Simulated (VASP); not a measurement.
Data:

```
AlMg31O32
1.0
    8.48696     0.00000     0.00000
    0.00000     8.48696     0.00000
    0.00000     0.00000     8.48696
Mg O Al
31 32 1
Cartesian
  4.24348   0.00000   0.00000
  6.36522   2.12174   0.00000
  6.36522   0.00000   2.12174
  0.00000   0.00000   0.00000
  2.12174   2.12174   0.00000
  4.24348   4.24348   0.00000
  6.36522   6.36522   0.00000
  2.12174   0.00000   2.12174
  4.21899   2.07834   2.16480
  6.35424   4.23126   2.13702
  4.24348   0.00000   4.24348
  6.39239   2.10279   4.29168
  6.36522   0.00000   6.36522
  0.00000   4.24348   0.00000
  2.12174   6.36522   0.00000
  0.00000   2.12174   2.12174
  2.09041   4.26608   2.13358
  4.25197   6.37572   2.10227
  0.00000   0.00000   4.24348
  2.16176   2.11369   4.24873
  6.31909   6.34823   4.23689
  2.12174   0.00000   6.36522
  4.26204   2.07948   6.36585
  6.33406   4.27980   6.36050
  0.00000   6.36522   2.12174
  0.00000   4.24348   4.24348
  2.14031   6.40529   4.22609
  0.00000   2.12174   6.36522
  2.16703   4.21201   6.41118
  4.27940   6.35543   6.40890
  0.00000   6.36522   6.36522
  6.36522   2.12174   2.12174
  0.00000   4.24348   2.12174
  0.00000   2.12174   4.24348
  2.12174   2.12174   2.12174
  4.23216   4.22690   2.12307
  6.36522   6.36522   2.12174
  0.00000   0.00000   2.12174
  4.20073   2.07457   4.20845
  6.36992   4.29058   4.28353
  0.00000   6.36522   4.24348
  6.36522   2.12174   6.36522
  0.00000   4.24348   6.36522
  0.00000   2.12174   0.00000
  2.12174   6.36522   2.12174
  4.24348   0.00000   2.12174
  2.13360   4.21983   4.26110
  4.25414   6.38446   4.24754
  6.36522   0.00000   4.24348
  2.12174   2.12174   6.36522
  4.25572   4.29069   6.38191
  6.36522   6.36522   6.36522
  0.00000   0.00000   6.36522
  4.24348   2.12174   0.00000
  6.36522   4.24348   0.00000
  0.00000   6.36522   0.00000
  2.12174   0.00000   4.24348
  2.12174   6.36522   6.36522
  4.24348   0.00000   6.36522
  2.12174   4.24348   0.00000
  4.24348   6.36522   0.00000
  6.36522   0.00000   0.00000
  2.12174   0.00000   0.00000
  4.23812   4.21570   4.28236
```

Calculation: PBE GGA, VASP's PBE PAW potentials (set 64) (plane waves; VASP). Numerical set-up: PREC = Normal, LREAL = Auto, ISYM = 0, EDIFF = 1E-5, 400 eV cut-off, 1×1×1 Γ-centred mesh, Gaussian smearing of 0.050 eV, potentials Mg O Al. Starting moments (MAGMOM): 64*0.0156. The cell's moment is fixed (NUPDOWN = 1).

The supercell is sampled at Γ alone, which is coarse: total energies, pressure and levels can be off, energies of defects by several tenths of an eV.

Question: The ions are relaxed. What does this cell relax into?

Answer: 
```
AlMg31O32
1.0
    8.48696     0.00000     0.00000
    0.00000     8.48696     0.00000
    0.00000     0.00000     8.48696
Mg O Al
31 32 1
Cartesian
  4.24411   8.48573   0.00334
  6.36892   2.11814   0.00439
  6.36857   8.48620   2.12121
  0.00022   8.48677   0.00214
  2.11873   2.11748   0.00411
  4.24400   4.24135   0.00695
  6.36882   6.36718   0.00398
  2.11741   8.48531   2.12089
  4.24250   2.11232   2.12096
  6.37133   4.24175   2.12101
  4.24414   8.48435   4.24644
  6.37218   2.11384   4.24847
  6.37026   8.48589   6.37122
  0.00013   4.24314   0.00371
  2.11861   6.36702   0.00349
  8.48640   2.11826   2.12244
  2.11447   4.24149   2.12025
  4.24311   6.37032   2.11889
  0.00051   8.48627   4.24538
  2.11693   2.11321   4.24787
  6.37185   6.37040   4.24709
  2.11975   8.48580   6.37146
  4.24505   2.11299   6.37640
  6.37170   4.24356   6.37614
  8.48655   6.36705   2.12158
  0.00216   4.24283   4.24845
  2.11614   6.37102   4.24678
  0.00143   2.11885   6.37171
  2.11775   4.24216   6.37686
  4.24511   6.36988   6.37631
  0.00174   6.36789   6.37134
  6.36102   2.12495   2.13047
  8.48673   4.24260   2.14790
  0.00036   2.14308   4.24739
  2.12525   2.12407   2.13001
  4.24279   4.24116   2.25572
  6.36078   6.35987   2.12955
  8.48656   8.48619   2.13097
  4.24317   2.24680   4.24806
  6.23456   4.24280   4.24885
  0.00083   6.34264   4.24632
  6.36253   2.12494   6.36494
  0.00124   4.24340   6.34762
  0.00035   2.12904   0.00360
  2.12534   6.35943   2.12881
  4.24307   8.48522   2.14587
  2.25172   4.24176   4.24852
  4.24409   6.23694   4.24740
  6.34499   8.48611   4.24631
  2.12701   2.12453   6.36529
  4.24453   4.24233   6.24157
  6.36238   6.35996   6.36468
  0.00146   8.48648   6.36040
  4.24395   2.14146   0.00445
  6.34404   4.24250   0.00507
  0.00014   6.35733   0.00316
  2.14344   8.48531   4.24598
  2.12732   6.36037   6.36484
  4.24513   8.48573   6.34755
  2.14363   4.24211   0.00470
  4.24397   6.34208   0.00421
  6.35927   8.48608   0.00314
  2.12859   8.48574   0.00311
  4.24403   4.24163   4.24861
``` The cell ends with 1.00 μB, on the first 30 sites 0.01 0.01 0.01 0.01 0.01 0.01 0.01 0.01 0.01 0.01 0.01 0.01 0.01 0.01 0.01 0.01 0.01 0.01 0.01 0.01 0.01 0.01 0.01 0.01 0.01 0.01 0.01 0.01 0.01 0.01 μB.

Question: How much energy does the relaxation gain?

Answer: The energy (σ→0) changes by -15.7 meV/atom, in 11 ionic steps.

The cell is a supercell with a defect, built from MgO (rock salt): Al_Mg.
